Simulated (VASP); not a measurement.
# LuZn (Pm-3m) in VASP: single point with PBEsol

Aim: the single point of LuZn with PBEsol.

Program: VASP 6.6.1. These are calculated values, not measurements. Logs are shortened: lines on timing, memory, paths and dates and some standing lists are left out, and cuts for length are marked.

### 1 The cell of the first run

The structure is cubic, space group Pm-3m (No. 221). The conventional cell has a = 3.433 Å, b = 3.433 Å, c = 3.433 Å, α = 90.00°, β = 90.00°, γ = 90.00°. Within 3.9 Å of Lu (site symmetry m-3m) lie 8 Zn at 2.97 Å and 6 Lu at 3.43 Å. Within 3.9 Å of Zn (site symmetry m-3m) lie 8 Lu at 2.97 Å and 6 Zn at 3.43 Å.

### 2 Single point, PBEsol (20.24 Å³/atom)

The input, INCAR:

```
ALGO = Normal
EDIFF = 1E-6
ENCUT = 520
GGA = PS
ISIF = 2
ISMEAR = 0
LASPH = True
LCHARG = True
LELF = True
LREAL = False
LVHAR = True
LWAVE = False
NBANDS = 26
NELM = 60
PREC = Accurate
SIGMA = 0.05
```

The input, KPOINTS:

```
k-points
0
Gamma
  10 10 10
```

The input, POSCAR:

```
LuZn
1.0
    3.4334085398      0.0000000000      0.0000000000
    0.0000000000      3.4334085398      0.0000000000
    0.0000000000      0.0000000000      3.4334085398
Lu Zn
1 1
Direct
    0.0000000000      0.0000000000      0.0000000000
    0.5000000000      0.5000000000      0.5000000000
```

Potentials or basis: VASP PAW PBE potentials, release 64 (Lu, Zn).

Run with:

```bash
$ cat potpaw_PBE.64/Lu/POTCAR potpaw_PBE.64/Zn/POTCAR > POTCAR
$ mpirun -np 1 vasp_std > vasp.out
```

OUTCAR:

```text
EDIFF = 1E-6
   ENCUT = 520
   GGA = PS
   ISIF = 2
   ISMEAR = 0
   LASPH = True
   LREAL = False
   NELM = 60
   PREC = Accurate

 ion  position               nearest neighbor table
   1  0.000  0.000  0.000-   2 2.97   2 2.97   2 2.97   2 2.97   2 2.97   2 2.97   2 2.97   2 2.97

   2  0.500  0.500  0.500-   1 2.97   1 2.97   1 2.97   1 2.97   1 2.97   1 2.97   1 2.97   1 2.97

  LATTYP: Found a simple cubic cell.
 ALAT       =     3.4334085398

  Lattice vectors:

 A1 = (   3.4334085398,   0.0000000000,   0.0000000000)
 A2 = (   0.0000000000,   3.4334085398,   0.0000000000)
 A3 = (   0.0000000000,   0.0000000000,   3.4334085398)

Analysis of symmetry for initial positions (statically):
=====================================================================
 Subroutine PRICEL returns:
 Original cell was already a primitive cell.

 Routine SETGRP: Setting up the symmetry group for a
 simple cubic supercell.

 Subroutine GETGRP returns: Found 48 space group operations
 (whereof 48 operations were pure point group operations)
 out of a pool of 48 trial point group operations.

The static configuration has the point symmetry O_h .

Analysis of symmetry for dynamics (positions and initial velocities):
=====================================================================
 Subroutine PRICEL returns:
 Original cell was already a primitive cell.

 Routine SETGRP: Setting up the symmetry group for a
 simple cubic supercell.

 Subroutine GETGRP returns: Found 48 space group operations
 (whereof 48 operations were pure point group operations)
 out of a pool of 48 trial point group operations.

The dynamic configuration has the point symmetry O_h .

 Subroutine INISYM returns: Found 48 space group operations
 (whereof 48 operations are pure point group operations),
 and found     1 'primitive' translations

----------------------------------------------------------------------------------------

                                     Primitive cell

  volume of cell :      40.4740

  direct lattice vectors                    reciprocal lattice vectors
     3.433408540  0.000000000  0.000000000     0.291255756  0.000000000  0.000000000
     0.000000000  3.433408540  0.000000000     0.000000000  0.291255756  0.000000000
     0.000000000  0.000000000  3.433408540     0.000000000  0.000000000  0.291255756

  length of vectors
     3.433408540  3.433408540  3.433408540     0.291255756  0.291255756  0.291255756

[... 78 lines left out ...]
   ENCUT  =  520.0 eV  38.22 Ry    6.18 a.u.   6.38  6.38  6.38*2*pi/ulx,y,z
   NELM   =     60;   NELMIN=  2; NELMDL= -5     # of ELM steps
   EDIFF  = 0.1E-05   stopping-criterion for ELM
   LREAL  =      F    real-space projection
   EDIFFG = 0.1E-04   stopping-criterion for IOM
   NSW    =      0    number of steps for IOM
   IBRION =     -1    ionic relax: 0-MD 1-quasi-New 2-CG
   NFREE  =      0    steps in history (QN), initial steepest desc. (CG)
   ISIF   =      2    stress and relaxation
   ISYM   =      2    0-nonsym 1-usesym 2-fastsym
   POTIM  = 0.5000    time-step for ionic-motion
   TEBEG  =    0.0;   TEEND  =   0.0 temperature during run
   PSTRESS=    0.0 pullay stress
   NELECT =      37.0000    total number of electrons
   NUPDOWN=      -1.0000    fix difference up-down
   EMIN   =  10.00;   EMAX   =-10.00  energy-range for DOS
   EFERMI =   0.00;   METHOD = LEGACY
   ISMEAR =     0;   SIGMA  =   0.05  broadening in eV -4-tet -1-fermi 0-gaus
   EFERMI_NEDOS =   21; number of points for ismear=-14 and -15
   IALGO  =     38    algorithm
   IMIX   =      4    mixing-type and parameters
     AMIX     =   0.40;   BMIX     =  1.00
     AMIX_MAG =   1.60;   BMIX_MAG =  1.00
  volume/ion in A,a.u.               =      20.24       136.57
  Fermi-wavevector in a.u.,A,eV,Ry     =   1.588851  3.002494 34.347207  2.524448
  Thomas-Fermi vector in A             =   2.687791
   LORBIT       =      0    0 simple, 1 ext, 2 COOP (PROOUT), +10 PAW based schemes
   GGA     = PS    functional components
   LHFCALC =     F    Hartree Fock is set to
   AEXX    =    0.0000 exact exchange contribution
   IVDW    =     0    specifies the selected vdW correction
   LEPSILON=     F    determine dielectric tensor
   LRPA    =     F    only Hartree local field effects (RPA)
 non-spin polarized calculation
 Gauss-broadening in eV      SIGMA  =   0.05
  energy-cutoff  :      520.00
  volume of cell :       40.47
 maximum number of plane-waves:      1108
 NGX is ok and might be reduce to    28
   NGX = 13   NGY = 13   NGZ = 13

 number of electron      36.9999985 magnetization

 Free energy of the ion-electron system (eV)
  ---------------------------------------------------
  ext. energy  EPLUGINS =         0.00000000
  ---------------------------------------------------
  free energy    TOTEN  =        -7.20874679 eV

  energy without entropy =       -7.20572897  energy(sigma->0) =       -7.20723788

 E-fermi :   2.7285     XC(G=0): -11.5792

 val. band max:        2.7244371868   @ k =   0.5000   0.3000   0.1000
 cond. band min:       2.7449403843   @ k =   0.1000   0.1000   0.0000
 fundamental gap:      0.0205031975
 Fermi energy:         2.7285398393

 k-point     1 :       0.0000    0.0000    0.0000
  band No.  band energies     occupation
      1     -53.5401      2.00000
      2     -24.0911      2.00000
      3     -24.0911      2.00000
      4     -24.0911      2.00000
      5      -5.3778      2.00000
      6      -4.5661      2.00000
[... 685 lines left out ...]
     25      11.5882      0.00000
     26      13.1908      0.00000

 [... further k-points ...]

------------------------ aborting loop because EDIFF is reached ----------------------------------------

  FORCE on cell =-STRESS in cart. coord.  units (eV):
  Direction    XX          YY          ZZ          XY          YZ          ZX
  --------------------------------------------------------------------------------------
  -------------------------------------------------------------------------------------
  Total        0.0627252      0.0627252      0.0627252     -0.0000000      0.0000000      0.0000000
  in kB        2.4829985      2.4829985      2.4829985     -0.0000000      0.0000000      0.0000000
  external PRESSURE =       2.4829985 kB  Pullay stress =       0.0000000 kB

 VOLUME and BASIS-vectors are now :
 -----------------------------------------------------------------------------
  energy-cutoff  :      520.00
  volume of cell :       40.47
      direct lattice vectors                 reciprocal lattice vectors
     3.433408540  0.000000000  0.000000000     0.291255756  0.000000000  0.000000000
     0.000000000  3.433408540  0.000000000     0.000000000  0.291255756  0.000000000
     0.000000000  0.000000000  3.433408540     0.000000000  0.000000000  0.291255756

 POSITION                                       TOTAL-FORCE (eV/Angst)
 -----------------------------------------------------------------------------------
      0.00000      0.00000      0.00000         0.000000      0.000000      0.000000
      1.71670      1.71670      1.71670         0.000000      0.000000      0.000000
 -----------------------------------------------------------------------------------
    total drift:                               -0.000000      0.000000      0.000000

  FREE ENERGIE OF THE ION-ELECTRON SYSTEM (eV)
  ---------------------------------------------------
  free  energy   TOTEN  =        -7.2087467859 eV

  energy  without entropy=       -7.2057289701  energy(sigma->0) =       -7.20723788
```

stdout:

```text
POSCAR found type information on POSCAR LuZn
 POSCAR found :  2 types and       2 ions
 scaLAPACK will be used
 -----------------------------------------------------------------------------
|                                                                             |
|                                                                             |
|     You enforced a specific xc type in the INCAR file but a different       |
|     I HOPE YOU KNOW WHAT YOU ARE DOING!                                     |
|                                                                             |
 -----------------------------------------------------------------------------

 LDA part: xc-table for (Slater+PW92), standard interpolation
 POSCAR, INCAR and KPOINTS ok, starting setup
 FFT: planning ... GRIDC
 FFT: planning ... GRID_SOFT
 FFT: planning ... GRID
 WAVECAR not read
 entering main loop
```

It took 34 s on 1 thread of Intel Xeon Platinum 8488C (Sapphire Rapids), shared host; peak memory 0.21 GiB.

What came out:

| Item | Value |
| --- | --- |
| Free energy | -7.2087 eV |
| Pressure | 0.2 GPa |
| Band gap on the k mesh | zero (an odd number of electrons rules out a gap without spin polarisation) |

Caveat: the PAW data sets were made with another functional, which shifts forces and pressure a little; spin-orbit coupling is left out, which moves the levels of the heavy elements.

The gap in the log of VASP goes by the Fermi energy; the results here count the filled bands.